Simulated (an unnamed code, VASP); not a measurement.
**Cross-check of TiTeSe between VASP and the unnamed code**

Aim: how closely do two programs agree when they are given the same cell, functional and k mesh? The cell is taken from a series of runs on this material, whose earlier steps may have relaxed, scaled, displaced or heated it; both programs get it as it stands.

Calculated with the unnamed code; plane waves, with VASP 6.6.1 beside it; PBEsol.

## (1) The structure

The cell holds 3 atoms: 1 Ti, 1 Se and 1 Te. Its edges and angles: a = 3.570 Å, b = 3.705 Å, c = 30.000 Å, α = 90.0°, β = 90.0°, γ = 118.8°. Vacuum lies along c.

Coordinates:

```xyz
3
Lattice="3.5700 0.0000 0.0000 -1.7850 3.2463 0.0000 0.0000 0.0000 30.0000" Properties=species:S:1:pos:R:3
Ti    0.0000    0.0051   10.1154
Se    0.0000    2.1377   11.4900
Te    1.7850    1.1035    8.2946
```

## (2) VASP: zone-centre phonons, PBEsol

Second derivatives magnify differences that forces hide, and they need a tight electronic threshold.

Lines of VASP's logs that name or quote its potential files are left out.

INCAR

```
SYSTEM = TiTeSe
PREC = Accurate
ENCUT = 500
EDIFF = 1E-08
NELM = 120
ISMEAR = 1
SIGMA = 0.2
LREAL = .FALSE.
ALGO = Normal
GGA = PS
NBANDS = 18
LASPH = .TRUE.
LORBIT = 11
LWAVE = .FALSE.
LCHARG = .FALSE.
ISIF = 2
IBRION = 8
GGA_COMPAT = .FALSE.
NELMDL = -8
KPAR = 2
```

POSCAR

```
TiTeSe
1.0
    3.5700281122      0.0000000000      0.0000000000
   -1.7850140561      3.2463217894      0.0000000000
    0.0000000000      0.0000000000     30.0000000000
Ti Se Te
1 1 1
Direct
    0.0007875045      0.0015750090      0.3371809032
    0.3292442970      0.6584885940      0.3829996520
    0.6699681986      0.3399363971      0.2764861112
```

KPOINTS

```
Automatic mesh
0
Gamma
15 15 1
0 0 0
```

The projector-augmented-wave data sets are Ti_sv, Se and Te (PBE family, release 64).

The run is started by

```bash
> mpirun -np 2 vasp_std
```

Numbers of over 12 decimals in the logs are rounded to 6 here.

The program printed:

```text
[banner, memory and clock lines left out]
running    2 mpi-ranks, on    1 nodes
 distrk:  each k-point on    1 cores,    2 groups
 distr:  one band on    1 cores,    1 groups

 POSCAR found type information on POSCAR TiSeTe
 POSCAR found :  3 types and       3 ions
|                                                                             |
|               ----> ADVICE to this user running VASP <----                  |
|                                                                             |
|     You enforced a specific xc type in the INCAR file but a different       |
|     [... a line on the potential file left out ...]
|     I HOPE YOU KNOW WHAT YOU ARE DOING!                                     |
|                                                                             |

 LDA part: xc-table for (Slater+PW92), standard interpolation
 POSCAR, INCAR and KPOINTS ok, starting setup
 FFT: planning ... GRIDC
 FFT: planning ... GRID_SOFT
 FFT: planning ... GRID
 WAVECAR not read
 entering main loop
       N       E                     dE             d eps       ncg     rms          rms(c)
DAV:   1     0.157121570564E+03    0.15712E+03   -0.10130E+04  2840   0.950E+02
DAV:   2     0.105032879501E+01   -0.15607E+03   -0.15294E+03  3062   0.227E+02
DAV:   3    -0.200225587360E+02   -0.21073E+02   -0.20959E+02  4182   0.772E+01
DAV:   4    -0.210492609292E+02   -0.10267E+01   -0.10230E+01  3182   0.169E+01
DAV:   5    -0.211412739886E+02   -0.92013E-01   -0.91975E-01  3612   0.407E+00
DAV:   6    -0.211421669504E+02   -0.89296E-03   -0.89291E-03  3302   0.505E-01
DAV:   7    -0.211421929981E+02   -0.26048E-04   -0.26047E-04  3614   0.759E-02
DAV:   8    -0.211421932049E+02   -0.20678E-06   -0.20646E-06  3228   0.772E-03    0.126E+01
DAV:   9    -0.203098776592E+02    0.83232E+00   -0.37334E+01  2910   0.423E+01    0.130E+01
DAV:  10    -0.189210141275E+02    0.13889E+01   -0.33999E+01  3154   0.367E+01    0.606E+00
DAV:  11    -0.184288544712E+02    0.49216E+00   -0.17999E+00  2632   0.992E+00    0.213E+00
DAV:  12    -0.184129645494E+02    0.15890E-01   -0.74484E-01  3390   0.558E+00    0.167E+00
DAV:  13    -0.183881606600E+02    0.24804E-01   -0.26880E-01  2886   0.392E+00    0.614E-01
DAV:  14    -0.183864704583E+02    0.16902E-02   -0.34799E-02  2602   0.150E+00    0.330E-01
[...]
DAV:  26    -0.183859549757E+02   -0.73124E-05   -0.32290E-07  2694   0.295E-03    0.746E-04
DAV:  27    -0.183859574581E+02   -0.24824E-05   -0.47341E-08  2680   0.866E-04    0.704E-04
DAV:  28    -0.183859586412E+02   -0.11831E-05   -0.14226E-08  2382   0.546E-04    0.428E-04
DAV:  29    -0.183859594426E+02   -0.80143E-06   -0.24524E-08  2456   0.904E-04    0.144E-04
DAV:  30    -0.183859596736E+02   -0.23104E-06   -0.16306E-09  2196   0.236E-04    0.133E-04
DAV:  31    -0.183859597521E+02   -0.78418E-07    0.95333E-11  1998   0.965E-05    0.726E-05
DAV:  32    -0.183859597704E+02   -0.18354E-07    0.50081E-10  1630   0.875E-05    0.210E-05
DAV:  33    -0.183859597794E+02   -0.89726E-08    0.61593E-10  1408   0.436E-05
   1 F= -.18385960E+02 E0= -.18386403E+02  d E =0.133043E-02
 Linear response reoptimize wavefunctions to high precision
DAV:   1    -0.183859597827E+02   -0.32683E-08    0.65776E-10  1840   0.226E-05
DAV:   2    -0.183859597827E+02    0.00000E+00    0.67511E-10  1438   0.769E-06
 Linear response DOF=           9
 Linear response progress:
  Degree of freedom:   1/  9
       N       E                     dE             d eps       ncg     rms          rms(c)
RMM:   1    -0.720497592595E+00   -0.72050E+00    0.13069E+01  4070   0.136E+02
RMM:   2    -0.681926727715E+00    0.38571E-01   -0.43755E-01  7173   0.522E+00    0.213E-01
RMM:   3    -0.679476889893E+00    0.24498E-02   -0.24803E-02  8089   0.112E+00    0.107E-01
RMM:   4    -0.679661477136E+00   -0.18459E-03   -0.15827E-02  9917   0.524E-01    0.345E-02
[...]
RMM:  10    -0.779393959390E-01   -0.77972E-06   -0.23599E-07 10808   0.105E-03    0.977E-05
RMM:  11    -0.779395384165E-01   -0.14248E-06    0.16155E-07 10975   0.546E-04    0.317E-05
RMM:  12    -0.779394624896E-01    0.75927E-07   -0.66671E-08 10952   0.284E-04    0.193E-05
RMM:  13    -0.779394465400E-01    0.15950E-07   -0.36006E-08 10893   0.160E-04    0.867E-06
RMM:  14    -0.779394329307E-01    0.13609E-07   -0.69923E-08 11089   0.874E-05    0.606E-06
RMM:  15    -0.779394394448E-01   -0.65141E-08   -0.18913E-08 10861   0.499E-05    0.338E-06
 first order change of Fermi-energy  -0.82604E-03
 force on displaced ion       2 direction 1 :  -4.420   0.019   0.002
 Linear response progress:
  Degree of freedom:   5/  9
       N       E                     dE             d eps       ncg     rms          rms(c)
RMM:   1    -0.843127701126E-01   -0.84313E-01    0.38864E-03  5627   0.154E+00
RMM:   2    -0.786834295363E-01    0.56293E-02   -0.53818E-03  4663   0.393E-01    0.848E-02
RMM:   3    -0.790216675578E-01   -0.33824E-03   -0.12257E-03  5265   0.144E-01    0.493E-02
RMM:   4    -0.794252682777E-01   -0.40360E-03   -0.36577E-04  4846   0.102E-01    0.361E-02
RMM:   5    -0.794623484321E-01   -0.37080E-04   -0.11095E-04  4970   0.636E-02    0.875E-03
RMM:   6    -0.794523283979E-01    0.10020E-04   -0.33820E-05  5924   0.263E-02    0.334E-03
[...]
RMM:  10    -0.119032376249E+00   -0.34584E-07    0.77509E-07  5371   0.266E-03    0.573E-04
RMM:  11    -0.119032427615E+00   -0.51366E-07    0.12306E-06  5953   0.132E-03    0.136E-04
RMM:  12    -0.119031991457E+00    0.43616E-06    0.10560E-07  5540   0.723E-04    0.144E-04
RMM:  13    -0.119031798812E+00    0.19265E-06    0.14207E-07  5824   0.396E-04    0.668E-05
RMM:  14    -0.119031761007E+00    0.37805E-07    0.23387E-08  5933   0.213E-04    0.305E-05
RMM:  15    -0.119031674640E+00    0.86366E-07    0.17276E-07  5382   0.158E-04    0.204E-05
RMM:  16    -0.119031714334E+00   -0.39694E-07    0.17245E-07  5851   0.867E-05    0.224E-05
RMM:  17    -0.119031728272E+00   -0.13938E-07    0.83246E-08  5759   0.528E-05    0.134E-05
RMM:  18    -0.119031747050E+00   -0.18777E-07    0.49314E-08  5601   0.372E-05    0.336E-06
RMM:  19    -0.119031766353E+00   -0.19304E-07    0.25594E-08  5690   0.229E-05    0.593E-06
RMM:  20    -0.119031769982E+00   -0.36283E-08    0.19329E-08  5919   0.130E-05    0.305E-06
 first order change of Fermi-energy  -0.87463E+00
 force on displaced ion       2 direction 3 :   0.000   0.466  -7.292
 Linear response progress:
  Degree of freedom:   7/  9
       N       E                     dE             d eps       ncg     rms          rms(c)
RMM:   1    -0.407707075120E-01   -0.40771E-01   -0.26566E-03  9712   0.935E-01
RMM:   2    -0.388993873550E-01    0.18713E-02   -0.36267E-03  8339   0.302E-01    0.710E-02
RMM:   3    -0.390615285367E-01   -0.16214E-03   -0.78125E-04  9490   0.111E-01    0.405E-02
RMM:   4    -0.391172311592E-01   -0.55703E-04   -0.13376E-04 10233   0.438E-02    0.290E-02
RMM:   5    -0.392136422565E-01   -0.96411E-04   -0.32348E-05  8694   0.294E-02    0.616E-03
RMM:   6    -0.392120126381E-01    0.16296E-05   -0.11592E-05  9075   0.175E-02    0.393E-03
RMM:   7    -0.392070574709E-01    0.49552E-05   -0.31344E-06  9672   0.827E-03    0.139E-03
RMM:   8    -0.392043530513E-01    0.27044E-05   -0.19819E-06 10429   0.384E-03    0.445E-04
RMM:   9    -0.392041008020E-01    0.25225E-06   -0.28388E-06 10329   0.167E-03    0.186E-04
RMM:  10    -0.392040876576E-01    0.13144E-07    0.11503E-06 10679   0.812E-04    0.820E-05
RMM:  11    -0.392041795372E-01   -0.91880E-07   -0.41005E-07 10796   0.424E-04    0.382E-05
RMM:  12    -0.392041753807E-01    0.41565E-08    0.63149E-07 10796   0.220E-04    0.126E-05
RMM:  13    -0.392041914598E-01   -0.16079E-07   -0.14383E-07 11034   0.121E-04    0.734E-06
RMM:  14    -0.392041920812E-01   -0.62142E-09    0.16952E-07 10967   0.636E-05    0.188E-06
RMM:  15    -0.392041944588E-01   -0.23775E-08   -0.57653E-08 10968   0.358E-05    0.200E-06
 first order change of Fermi-energy  -0.20278E-02
 force on displaced ion       3 direction 1 :  -2.479  -0.020   0.004
 Linear response progress:
  Degree of freedom:   8/  9
       N       E                     dE             d eps       ncg     rms          rms(c)
RMM:   1    -0.421319311811E-01   -0.42132E-01    0.16871E-03  5507   0.947E-01
RMM:   2    -0.403506545485E-01    0.17813E-02   -0.39427E-03  4812   0.306E-01    0.678E-02
RMM:   3    -0.405130607398E-01   -0.16241E-03   -0.72699E-04  5149   0.112E-01    0.404E-02
RMM:   4    -0.405721423367E-01   -0.59082E-04   -0.14304E-04  5229   0.518E-02    0.300E-02
RMM:   5    -0.406231823279E-01   -0.51040E-04   -0.40326E-05  4764   0.423E-02    0.264E-02
RMM:   6    -0.406713917984E-01   -0.48209E-04   -0.21341E-05  4564   0.336E-02    0.341E-03
RMM:   7    -0.406695059851E-01    0.18858E-05   -0.73868E-06  5867   0.138E-02    0.224E-03
RMM:   8    -0.406644718895E-01    0.50341E-05   -0.16735E-06  5855   0.510E-03    0.525E-04
RMM:   9    -0.406649441806E-01   -0.47229E-06   -0.28557E-06  6132   0.223E-03    0.282E-04
RMM:  10    -0.406648114107E-01    0.13277E-06    0.52288E-07  6137   0.106E-03    0.150E-04
RMM:  11    -0.406649596453E-01   -0.14823E-06   -0.43589E-08  6180   0.554E-04    0.408E-05
RMM:  12    -0.406649050695E-01    0.54576E-07    0.51906E-07  6215   0.297E-04    0.209E-05
RMM:  13    -0.406649369739E-01   -0.31904E-07   -0.15383E-07  6233   0.164E-04    0.892E-06
RMM:  14    -0.406649502020E-01   -0.13228E-07    0.14784E-07  6187   0.930E-05    0.754E-06
RMM:  15    -0.406649446749E-01    0.55271E-08   -0.42671E-08  6185   0.514E-05    0.290E-06
 first order change of Fermi-energy  -0.31409E-01
 force on displaced ion       3 direction 2 :  -0.000  -2.496   0.299
 Linear response progress:
  Degree of freedom:   9/  9
       N       E                     dE             d eps       ncg     rms          rms(c)
RMM:   1    -0.850750361131E-01   -0.85075E-01    0.23390E-02  5475   0.116E+00
RMM:   2    -0.827687425316E-01    0.23063E-02   -0.49922E-03  4862   0.346E-01    0.109E-01
RMM:   3    -0.828935452833E-01   -0.12480E-03   -0.84438E-04  4679   0.172E-01    0.902E-02
RMM:   4    -0.829006857696E-01   -0.71405E-05   -0.33099E-04  4817   0.129E-01    0.588E-02
RMM:   5    -0.828987997580E-01    0.18860E-05   -0.10278E-04  4861   0.660E-02    0.449E-02
RMM:   6    -0.829488647950E-01   -0.50065E-04   -0.48224E-05  4854   0.509E-02    0.117E-02
RMM:   7    -0.829468559371E-01    0.20089E-05   -0.19017E-05  5626   0.244E-02    0.641E-03
RMM:   8    -0.829467368900E-01    0.11905E-06   -0.46911E-06  5918   0.121E-02    0.340E-03
RMM:   9    -0.829472889275E-01   -0.55204E-06   -0.48740E-06  6057   0.543E-03    0.265E-03
RMM:  10    -0.829468734724E-01    0.41546E-06   -0.15685E-06  6033   0.285E-03    0.399E-03
RMM:  11    -0.829484391839E-01   -0.15657E-05   -0.13689E-06  5216   0.265E-03    0.122E-03
RMM:  12    -0.829493335005E-01   -0.89432E-06   -0.10054E-06  5327   0.134E-03    0.382E-04
RMM:  13    -0.829501713667E-01   -0.83787E-06   -0.47356E-07  5519   0.768E-04    0.308E-04
RMM:  14    -0.829509207350E-01   -0.74937E-06   -0.34071E-07  5476   0.450E-04    0.197E-04
RMM:  15    -0.829510780493E-01   -0.15731E-06   -0.36341E-07  5493   0.262E-04    0.871E-05
RMM:  16    -0.829512078949E-01   -0.12985E-06   -0.32637E-07  5600   0.151E-04    0.604E-05
RMM:  17    -0.829513685453E-01   -0.16065E-06   -0.17121E-07  5332   0.123E-04    0.122E-05
RMM:  18    -0.829513731285E-01   -0.45832E-08   -0.13107E-07  5768   0.589E-05    0.785E-06
RMM:  19    -0.829513872887E-01   -0.14160E-07   -0.51001E-08  5844   0.343E-05    0.747E-06
RMM:  20    -0.829513789132E-01    0.83754E-08   -0.55706E-08  5951   0.200E-05    0.110E-05
 first order change of Fermi-energy  -0.69129E+00
 force on displaced ion       3 direction 3 :  -0.000   0.286  -7.918
 Linear response finished
```

Hardware: 2 MPI ranks of Intel Xeon Platinum 8488C (Sapphire Rapids), shared host.

Parts of OUTCAR (step 2):

```text
ion  position               nearest neighbor table
   1  0.001  0.002  0.337-   2 2.51   2 2.51   2 2.54   3 2.78   3 2.78   3 2.82
   2  0.329  0.658  0.383-   1 2.51   1 2.51   1 2.54
   3  0.670  0.340  0.276-   1 2.78   1 2.78   1 2.82

  LATTYP: Found a base centered orthorhombic cell.
 ALAT       =     3.5700281122
 B/A-ratio  =     1.8186533480
 C/A-ratio  =     8.4032951722

 Subroutine GETGRP returns: Found  2 space group operations
 (whereof  2 operations were pure point group operations)

The static configuration has the point symmetry C_1h.

 Found     64 irreducible k-points:

   k-points           NKPTS =     64   k-points in BZ     NKDIM =     64   number of bands    NBANDS=     18

   dimension x,y,z NGX =    28 NGY =   28 NGZ =  224
   dimension x,y,z NGXF=    56 NGYF=   56 NGZF=  448

   ENCUT  =  500.0 eV  36.75 Ry    6.06 a.u.   6.51  6.75 54.70*2*pi/ulx,y,z

   NELECT =      24.0000    total number of electrons

 k-points in reciprocal lattice and weights: Automatic mesh
   0.00000000  0.00000000  0.00000000       0.004
   0.06666667 -0.00000000  0.00000000       0.018
   0.13333333  0.00000000  0.00000000       0.018
   0.20000000  0.00000000  0.00000000       0.018
   0.26666667  0.00000000  0.00000000       0.018
   0.33333333  0.00000000  0.00000000       0.018
   0.40000000  0.00000000  0.00000000       0.018
   0.46666667  0.00000000  0.00000000       0.018
   0.00000000  0.06666667  0.00000000       0.009
[...]
0.00000000  0.46666667  0.00000000       0.009
   0.06666667  0.46666667  0.00000000       0.009

 average (electrostatic) potential at core
       1 -84.1474       2 -60.7202       3 -96.5656

  Total       -0.3867330     -1.7021567      0.0615418      0.0000000     -0.0045490      0.0000000
  in kB       -1.7821219     -7.8437845      0.2835935      0.0000000     -0.0209626      0.0000000
  external PRESSURE =      -3.1141043 kB  Pullay stress =       0.0000000 kB

  energy-cutoff  :      500.00
  volume of cell :      347.68
      direct lattice vectors                 reciprocal lattice vectors
     3.570028112  0.000000000  0.000000000     0.280109839  0.154020468  0.000000000
    -1.785014056  3.246321789  0.000000000     0.000000000  0.308040935  0.000000000
     0.000000000  0.000000000 30.000000000     0.000000000  0.000000000  0.033333333

 POSITION                                       TOTAL-FORCE (eV/Angst)
 -----------------------------------------------------------------------------------
      0.00000      0.00511     10.11543         0.000000      0.001022     -0.000049
      0.00000      2.13767     11.48999         0.000000     -0.002012      0.023136
      1.78501      1.10354      8.29458         0.000000      0.000990     -0.023087
 -----------------------------------------------------------------------------------
    total drift:                                0.000000      0.000233     -0.000231

 Eigenvectors and eigenvalues of the dynamical matrix
 ----------------------------------------------------

   1 f  =    9.028284 THz    56.726381 2PiTHz  301.151139 cm-1    37.337966 meV
             X         Y         Z           dx          dy          dz
      0.000000  0.005113 10.115427     0.000000   -0.091397    0.890141
      0.000000  2.137666 11.489990     0.000000    0.050719   -0.354457
      1.785014  1.103543  8.294583    -0.000000    0.015924   -0.266139

   2 f  =    5.613798 THz    35.272536 2PiTHz  187.256158 cm-1    23.216794 meV
             X         Y         Z           dx          dy          dz
      0.000000  0.005113 10.115427    -0.000000    0.802729    0.100379
      0.000000  2.137666 11.489990     0.000000   -0.581793    0.016328
      1.785014  1.103543  8.294583    -0.000000   -0.035017   -0.074656

   3 f  =    5.458573 THz    34.297227 2PiTHz  182.078404 cm-1    22.574835 meV
             X         Y         Z           dx          dy          dz
      0.000000  0.005113 10.115427     0.805080    0.000000    0.000000
      0.000000  2.137666 11.489990    -0.592576    0.000000    0.000000
      1.785014  1.103543  8.294583    -0.026464    0.000000   -0.000000

   4 f  =    4.677743 THz    29.391129 2PiTHz  156.032726 cm-1    19.345584 meV
             X         Y         Z           dx          dy          dz
      0.000000  0.005113 10.115427    -0.000000   -0.077770    0.095456
      0.000000  2.137666 11.489990    -0.000000    0.011080    0.750058
      1.785014  1.103543  8.294583     0.000000    0.039146   -0.648536

   5 f  =    3.083583 THz    19.374722 2PiTHz  102.857248 cm-1    12.752668 meV
             X         Y         Z           dx          dy          dz
      0.000000  0.005113 10.115427    -0.405127   -0.000000   -0.000000
      0.000000  2.137666 11.489990    -0.581902   -0.000000   -0.000000
      1.785014  1.103543  8.294583     0.705168    0.000000    0.000000

   6 f  =    3.073737 THz    19.312859 2PiTHz  102.528830 cm-1    12.711949 meV
             X         Y         Z           dx          dy          dz
      0.000000  0.005113 10.115427    -0.000000    0.390324    0.020335
      0.000000  2.137666 11.489990    -0.000000    0.590342    0.032379
      1.785014  1.103543  8.294583     0.000000   -0.704398   -0.038798

   7 f/i=    0.002424 THz     0.015234 2PiTHz    0.080873 cm-1     0.010027 meV
             X         Y         Z           dx          dy          dz
      0.000000  0.005113 10.115427     0.000000   -0.181809    0.393619
      0.000000  2.137666 11.489990     0.000000   -0.233357    0.505905
      1.785014  1.103543  8.294583     0.000000   -0.297110    0.642916

   8 f/i=    0.002688 THz     0.016892 2PiTHz    0.089674 cm-1     0.011118 meV
             X         Y         Z           dx          dy          dz
      0.000000  0.005113 10.115427     0.433265    0.000000   -0.000000
      0.000000  2.137666 11.489990     0.556995    0.000000   -0.000000
      1.785014  1.103543  8.294583     0.708546    0.000000   -0.000000

   9 f/i=    0.004805 THz     0.030188 2PiTHz    0.160261 cm-1     0.019870 meV
             X         Y         Z           dx          dy          dz
      0.000000  0.005113 10.115427     0.000000    0.394736    0.181967
      0.000000  2.137666 11.489990     0.000000    0.505829    0.233494
      1.785014  1.103543  8.294583     0.000000    0.642291    0.296904

 ELASTIC MODULI CONTR FROM IONIC RELAXATION (kBar)
 Direction    XX          YY          ZZ          XY          YZ          ZX
 --------------------------------------------------------------------------------
 XX         -85.2416    -57.5482   -119.6111      0.0000     41.1055     -0.0000
 YY         -57.5482    -73.9294   -109.7695      0.0000    -27.6348     -0.0000
 ZZ        -119.6111   -109.7695   -212.1234      0.0000      7.7172     -0.0000
 XY           0.0000      0.0000      0.0000    -19.2798      0.0000     39.5988
 YZ          41.1055    -27.6348      7.7172      0.0000   -114.3698     -0.0000
 ZX          -0.0000     -0.0000     -0.0000     39.5988     -0.0000    -90.2030
 --------------------------------------------------------------------------------
```

This run has no spin polarisation, so a moment on Ti, if there is one, isn't seen.

(Continued in part 2 of 2.)

[Lines on the potential files, build, host, timing and source positions are cut from VASP's logs without a mark.]

[Logs are printed without paths, hosts, clocks, repeated set-up lines and the standing remarks that a program may print on its own settings, such as how far it seeks lower states.]

[Hosts, paths, dates, database ids (printed as entryN), source tags and the programs' standing remarks are cut or masked in the printed files.]

[VASP runs that did not converge can be left out without a line of their own.]
